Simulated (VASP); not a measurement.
# CdAu2S2 (P4/mmm) in VASP: single point with PBE

Aim: the single point of CdAu2S2 with PBE.

All numbers are computed with VASP 6.6.1; they aren't measurements. Logs are shortened: lines on timing, memory, paths and dates and some standing lists are left out, and cuts for length are marked.

**1. The cell of the first run**

Symmetry: P4/mmm, No. 123, tetragonal system. Conventional cell: a = 3.739 Å, b = 3.739 Å, c = 6.994 Å, α = 90.00°, β = 90.00°, γ = 90.00°. Cd (site symmetry 4/mmm) is surrounded by 8 Au at 2.97 Å. Around S (site symmetry mmm) lie 4 S at 2.64 Å and 4 Au at 2.85 Å. Au (site symmetry 4mm) is surrounded by 1 Au at 2.69 Å and 4 S at 2.85 Å and 4 Cd at 2.97 Å.

The cell was built by a generator and needn't be a form met in nature.

**2. Single point, PBE (species swapped into the BaP2Pd2 type (P4/mmm, No. 123))**

Input file INCAR:

```
ALGO = Fast ; EDIFF = 1E-6
ENCUT = 520 ; GGA = PE
ISIF = 2 ; ISMEAR = 0
LASPH = True ; LCHARG = True
LELF = True ; LREAL = False
LVHAR = True ; LWAVE = False
NBANDS = 31 ; NELM = 100
PREC = Accurate ; SIGMA = 0.1
```

Input file KPOINTS:

```
k-points
0
Gamma
  10 10 6
```

Input file POSCAR:

```
CdAu2S2
1.0
    3.7387870983      0.0000000000      0.0000000000
    0.0000000000      3.7387870983      0.0000000000
    0.0000000000      0.0000000000      6.9943336081
Cd S Au
1 2 2
Direct
    0.0000000000      0.0000000000      0.0000000000
    0.5000000000      0.0000000000      0.5000000000
    0.0000000000      0.5000000000      0.5000000000
    0.5000000000      0.5000000000      0.8078618150
    0.5000000000      0.5000000000      0.1921381850
```

Potentials or basis: VASP PAW PBE potentials, release 64 (Cd, S, Au).

Run with:

```sh
cat potpaw_PBE.64/Cd/POTCAR potpaw_PBE.64/S/POTCAR potpaw_PBE.64/Au/POTCAR > POTCAR
mpirun -np 1 vasp_std > vasp.out
```

OUTCAR:

```text
EDIFF = 1E-6
   ENCUT = 520
   GGA = PE
   ISIF = 2
   ISMEAR = 0
   LASPH = True
   LREAL = False
   NELM = 100
   PREC = Accurate

 ion  position               nearest neighbor table
   1  0.000  0.000  0.000-   4 2.97   5 2.97   4 2.97   5 2.97   4 2.97   5 2.97   4 2.97   5 2.97

   2  0.500  0.000  0.500-   3 2.64   3 2.64   3 2.64   3 2.64   4 2.85   5 2.85   5 2.85   4 2.85

   3  0.000  0.500  0.500-   2 2.64   2 2.64   2 2.64   2 2.64   5 2.85   4 2.85   5 2.85   4 2.85

   4  0.500  0.500  0.808-   5 2.69   3 2.85   2 2.85   2 2.85   3 2.85   1 2.97   1 2.97   1 2.97
                             1 2.97
   5  0.500  0.500  0.192-   4 2.69   3 2.85   2 2.85   2 2.85   3 2.85   1 2.97   1 2.97   1 2.97
                             1 2.97

  LATTYP: Found a simple tetragonal cell.
 ALAT       =     3.7387870983
 C/A-ratio  =     1.8707493698

  Lattice vectors:

 A1 = (   3.7387870983,   0.0000000000,   0.0000000000)
 A2 = (   0.0000000000,   3.7387870983,   0.0000000000)
 A3 = (   0.0000000000,   0.0000000000,   6.9943336081)

Analysis of symmetry for initial positions (statically):
=====================================================================
 Subroutine PRICEL returns:
 Original cell was already a primitive cell.

 Routine SETGRP: Setting up the symmetry group for a
 simple tetragonal supercell.

 Subroutine GETGRP returns: Found 16 space group operations
 (whereof 16 operations were pure point group operations)
 out of a pool of 16 trial point group operations.

The static configuration has the point symmetry D_4h.

Analysis of symmetry for dynamics (positions and initial velocities):
=====================================================================
 Subroutine PRICEL returns:
 Original cell was already a primitive cell.

 Routine SETGRP: Setting up the symmetry group for a
 simple tetragonal supercell.

 Subroutine GETGRP returns: Found 16 space group operations
 (whereof 16 operations were pure point group operations)
 out of a pool of 16 trial point group operations.

The dynamic configuration has the point symmetry D_4h.

 Subroutine INISYM returns: Found 16 space group operations
 (whereof 16 operations are pure point group operations),
 and found     1 'primitive' translations

----------------------------------------------------------------------------------------

                                     Primitive cell

  volume of cell :      97.7705

  direct lattice vectors                    reciprocal lattice vectors
     3.738787098  0.000000000  0.000000000     0.267466420  0.000000000  0.000000000
     0.000000000  3.738787098  0.000000000     0.000000000  0.267466420  0.000000000
     0.000000000  0.000000000  6.994333608     0.000000000  0.000000000  0.142972877

  length of vectors
     3.738787098  3.738787098  6.994333608     0.267466420  0.267466420  0.142972877

  position of ions in fractional coordinates (direct lattice)
     0.000000000  0.000000000  0.000000000
     0.500000000  0.000000000  0.500000000
     0.000000000  0.500000000  0.500000000
     0.500000000  0.500000000  0.807861815
     0.500000000  0.500000000  0.192138185

  ion indices of the primitive-cell ions
   primitive index   ion index
                 1           1
                 2           2
                 3           3
                 4           4
                 5           5

----------------------------------------------------------------------------------------

 KPOINTS: k-points

Automatic generation of k-mesh.
 Grid dimensions read from file:
 generate k-points for:   10   10    6

 Generating k-lattice:

  Cartesian coordinates                     Fractional coordinates (reciprocal lattice)
     0.026746642  0.000000000  0.000000000     0.100000000  0.000000000  0.000000000
     0.000000000  0.026746642  0.000000000     0.000000000  0.100000000  0.000000000
     0.000000000  0.000000000  0.023828813     0.000000000  0.000000000  0.166666667

  Length of vectors
     0.026746642  0.026746642  0.023828813

  Shift w.r.t. Gamma in fractional coordinates (k-lattice)
     0.000000000  0.000000000  0.000000000

 Subroutine IBZKPT returns following result:
 ===========================================

 Found     84 irreducible k-points:

 Following reciprocal coordinates:
            Coordinates               Weight
  0.000000  0.000000  0.000000      1.000000
  0.100000  0.000000  0.000000      4.000000
  0.200000  0.000000  0.000000      4.000000
  0.300000  0.000000  0.000000      4.000000
  0.400000  0.000000  0.000000      4.000000
  0.500000  0.000000  0.000000      2.000000
[... 16 lines left out ...]
  0.100000  0.000000  0.166667      8.000000
  0.200000  0.000000  0.166667      8.000000
 [... further k-points ...]
   k-points           NKPTS =     84   k-points in BZ     NKDIM =     84   number of bands    NBANDS=     31
   number of dos      NEDOS =    301   number of ions     NIONS =      5
   total plane-waves  NPLWV =  42336
   dimension x,y,z NGX =    28 NGY =   28 NGZ =   54
   dimension x,y,z NGXF=    56 NGYF=   56 NGZF=  108
   ions per type =               1   2   2
   NGX,Y,Z   is equivalent  to a cutoff of  12.45, 12.45, 12.84 a.u.
   NGXF,Y,Z  is equivalent  to a cutoff of  24.90, 24.90, 25.67 a.u.
 SYSTEM =  unknown system
   PREC   = accura    normal or accurate (medium, high low for compatibility)
   ISTART =      0    job   : 0-new  1-cont  2-samecut
   ICHARG =      2    charge: 1-file 2-atom 10-const
   ISPIN  =      1    spin polarized calculation?
   LNONCOLLINEAR =      F non collinear calculations
   LSORBIT =      F    spin-orbit coupling
   LASPH  =      T    aspherical Exc in radial PAW
   ENCUT  =  520.0 eV  38.22 Ry    6.18 a.u.   6.95  6.95 13.00*2*pi/ulx,y,z
   NELM   =    100;   NELMIN=  2; NELMDL= -5     # of ELM steps
   EDIFF  = 0.1E-05   stopping-criterion for ELM
   LREAL  =      F    real-space projection
   EDIFFG = 0.1E-04   stopping-criterion for IOM
   NSW    =      0    number of steps for IOM
   IBRION =     -1    ionic relax: 0-MD 1-quasi-New 2-CG
   NFREE  =      0    steps in history (QN), initial steepest desc. (CG)
   ISIF   =      2    stress and relaxation
   ISYM   =      2    0-nonsym 1-usesym 2-fastsym
   POTIM  = 0.5000    time-step for ionic-motion
   TEBEG  =    0.0;   TEEND  =   0.0 temperature during run
   PSTRESS=    0.0 pullay stress
   NELECT =      46.0000    total number of electrons
   NUPDOWN=      -1.0000    fix difference up-down
   EMIN   =  10.00;   EMAX   =-10.00  energy-range for DOS
   EFERMI =   0.00;   METHOD = LEGACY
   ISMEAR =     0;   SIGMA  =   0.10  broadening in eV -4-tet -1-fermi 0-gaus
   EFERMI_NEDOS =   21; number of points for ismear=-14 and -15
   IALGO  =     68    algorithm
   IMIX   =      4    mixing-type and parameters
     AMIX     =   0.40;   BMIX     =  1.00
     AMIX_MAG =   1.60;   BMIX_MAG =  1.00
  volume/ion in A,a.u.               =      19.55       131.96
  Fermi-wavevector in a.u.,A,eV,Ry     =   1.273283  2.406155 22.058429  1.621249
  Thomas-Fermi vector in A             =   2.406115
   LORBIT       =      0    0 simple, 1 ext, 2 COOP (PROOUT), +10 PAW based schemes
   GGA     = PE    functional components
   LHFCALC =     F    Hartree Fock is set to
   AEXX    =    0.0000 exact exchange contribution
   IVDW    =     0    specifies the selected vdW correction
   LEPSILON=     F    determine dielectric tensor
   LRPA    =     F    only Hartree local field effects (RPA)
 non-spin polarized calculation
 RMM-DIIS sequential band-by-band and
 Gauss-broadening in eV      SIGMA  =   0.10
  energy-cutoff  :      520.00
  volume of cell :       97.77
 maximum number of plane-waves:      2672
 NGX is ok and might be reduce to    28
   NGX = 13   NGY = 13   NGZ = 27

 number of electron      46.0000006 magnetization

 Free energy of the ion-electron system (eV)
  ---------------------------------------------------
  ext. energy  EPLUGINS =         0.00000000
  ---------------------------------------------------
  free energy    TOTEN  =       -13.95490079 eV

  energy without entropy =      -13.94630991  energy(sigma->0) =      -13.95060535

 E-fermi :   6.0300     XC(G=0): -11.0202

 val. band max:        6.0290251624   @ k =   0.0000   0.0000   0.3333
 cond. band min:       6.0480850197   @ k =   0.4000   0.0000   0.3333
 fundamental gap:      0.0190598573
 Fermi energy:         6.0299885180

 k-point     1 :       0.0000    0.0000    0.0000
  band No.  band energies     occupation
      1      -9.4485      2.00000
      2      -4.2647      2.00000
      3      -2.9401      2.00000
      4      -2.9192      2.00000
      5      -2.7472      2.00000
      6      -2.6749      2.00000
[... 23 lines left out ...]
     30      12.8024      0.00000
     31      12.8024      0.00000

 k-point     2 :       0.1000    0.0000    0.0000
  band No.  band energies     occupation
      1      -9.3652      2.00000
      2      -4.4934      2.00000
      3      -2.9378      2.00000
      4      -2.8890      2.00000
      5      -2.7603      2.00000
      6      -2.7096      2.00000
[... 23 lines left out ...]
     30      11.9566      0.00000
     31      12.9143      0.00000

 k-point     3 :       0.2000    0.0000    0.0000
  band No.  band energies     occupation
      1      -9.1172      2.00000
      2      -5.0895      2.00000
      3      -2.9321      2.00000
      4      -2.7939      2.00000
      5      -2.7938      2.00000
      6      -2.7907      2.00000
[... 23 lines left out ...]
     30      11.7689      0.00000
     31      13.2421      0.00000

 k-point     4 :       0.3000    0.0000    0.0000
  band No.  band energies     occupation
      1      -8.7113      2.00000
      2      -5.8711      2.00000
      3      -2.9148      2.00000
      4      -2.8771      2.00000
      5      -2.8334      2.00000
      6      -2.7311      2.00000
[... 635 lines left out ...]
     30      13.4159      0.00000
     31      13.4163      0.00000

 k-point    23 :       0.1000    0.0000    0.1667
  band No.  band energies     occupation
      1      -9.3605      2.00000
      2      -4.4907      2.00000
      3      -2.9415      2.00000
      4      -2.8934      2.00000
      5      -2.7602      2.00000
      6      -2.7077      2.00000
[... 23 lines left out ...]
     30      12.4133      0.00000
     31      13.5220      0.00000

 k-point    24 :       0.2000    0.0000    0.1667
  band No.  band energies     occupation
      1      -9.1129      2.00000
      2      -5.0876      2.00000
      3      -2.9316      2.00000
      4      -2.8002      2.00000
      5      -2.7934      2.00000
      6      -2.7825      2.00000
[... 23 lines left out ...]
     30      12.0908      0.00000
     31      13.8376      0.00000

 [... further k-points ...]

------------------------ aborting loop because EDIFF is reached ----------------------------------------

  FORCE on cell =-STRESS in cart. coord.  units (eV):
  Direction    XX          YY          ZZ          XY          YZ          ZX
  --------------------------------------------------------------------------------------
  -------------------------------------------------------------------------------------
  Total        0.0312177      0.0312177     -0.0387805      0.0000000     -0.0000000      0.0000000
  in kB        0.5115680      0.5115680     -0.6355001      0.0000000     -0.0000000      0.0000000
  external PRESSURE =       0.1292120 kB  Pullay stress =       0.0000000 kB

 VOLUME and BASIS-vectors are now :
 -----------------------------------------------------------------------------
  energy-cutoff  :      520.00
  volume of cell :       97.77
      direct lattice vectors                 reciprocal lattice vectors
     3.738787098  0.000000000  0.000000000     0.267466420  0.000000000  0.000000000
     0.000000000  3.738787098  0.000000000     0.000000000  0.267466420  0.000000000
     0.000000000  0.000000000  6.994333608     0.000000000  0.000000000  0.142972877

 POSITION                                       TOTAL-FORCE (eV/Angst)
 -----------------------------------------------------------------------------------
      0.00000      0.00000      0.00000         0.000000      0.000000      0.000000
      1.86939      0.00000      3.49717         0.000000      0.000000      0.000000
      0.00000      1.86939      3.49717         0.000000      0.000000      0.000000
      1.86939      1.86939      5.65046        -0.000000     -0.000000     -0.016130
      1.86939      1.86939      1.34388         0.000000      0.000000      0.016130
 -----------------------------------------------------------------------------------
    total drift:                                0.000000      0.000000     -0.000000

  FREE ENERGIE OF THE ION-ELECTRON SYSTEM (eV)
  ---------------------------------------------------
  free  energy   TOTEN  =       -13.9549007876 eV

  energy  without entropy=      -13.9463099101  energy(sigma->0) =      -13.95060535
```

Run time: 3.1 min. Hardware: 1 thread of Intel Xeon Platinum 8488C (Sapphire Rapids), shared host; peak memory 0.37 GiB.

Results:

```yaml
Free_energy: -13.9549 eV
Pressure: 0.0 GPa
Largest_force: 0.016 eV/Å
Band_gap_on_the_k_mesh: none (metal or under the smearing width)
```

Forces on the atoms (eV/Å):
```
Cd   0.000  0.000  0.000
S    0.000  0.000  0.000
S    0.000  0.000  0.000
Au   0.000  0.000 -0.016
Au   0.000  0.000  0.016
```

The run has no spin-orbit coupling, so splittings on Au are missing.
